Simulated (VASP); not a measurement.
## Li3Sm: single point with PBE

Crystal: Li3Sm.

```
CELL_PARAMETERS angstrom
3.36405 3.36405 6.72810
6.72810 3.36405 3.36405
3.36405 6.72810 3.36405
ATOMIC_POSITIONS crystal
Sm 0.00000 0.00000 0.00000
Sm 0.50000 0.50000 0.50000
Li 0.12500 0.12500 0.12500
Li 0.62500 0.62500 0.62500
Li 0.37500 0.37500 0.37500
Li 0.87500 0.87500 0.87500
Li 0.25000 0.25000 0.25000
Li 0.75000 0.75000 0.75000
```

The cell was built by a generator and needn't be a form met in nature.

```
Program                : VASP 6.6.1
Task                   : single point
Functional             : PBE
Potentials or basis    : VASP PAW PBE potentials, release 64 (Sm, Li_sv)
Cutoff                 : 520 eV
k mesh                 : 5 × 5 × 5
Occupations            : fermi-dirac, width 0.1 eV
Spin                   : collinear spin, twin_end start
Starting moments       : [6.5, 6.5, 0.31, 0.31, 0.31, 0.31, 0.19, 0.19] μB
Dipole correction      : no
Further INCAR settings : ALGO = Normal; EDIFF = 1e-07; NBANDS = 39
```

The band gap on the k mesh is none (metal or under the smearing width), the net moment is 15.71 μB per cell and the site moments are Sm +5.80; Li +0.06, +0.03 μB. The valence electrons inside the program's atomic spheres are Sm 13.70; Li 2.12, 2.11.

Levels at points of the mesh, in eV from the Fermi level:
Spin up:
```
           k point  band 32  band 33  band 34  band 35  band 36  band 37
(0.00, 0.00, 0.00)    -0.12    -0.02    -0.02    -0.02    -0.01     1.86
```
Spin down:
| k point | band 13 | band 14 | band 15 | band 16 | band 17 | band 18 | band 19 | band 20 | band 21 | band 22 |
| --- | --- | --- | --- | --- | --- | --- | --- | --- | --- | --- |
| (0.00, 0.00, 0.00) | -17.50 | -17.50 | -3.31 | -1.68 | -0.52 | 0.58 | 0.58 | 0.83 | 0.83 | 0.83 |

It took 25 min on 1 thread of Intel(R) Xeon(R) Platinum 8488C (Sapphire Rapids), with other jobs on the host, peak memory 0.85 GiB.

Caveat: the magnetic or orbital state may not be the lowest; spin-orbit coupling is left out, which moves the levels of the heavy elements; without U or exact exchange the f levels are misplaced, which can close gaps and shift moments and volumes. The state reached can hang on the start; a lower one may exist.
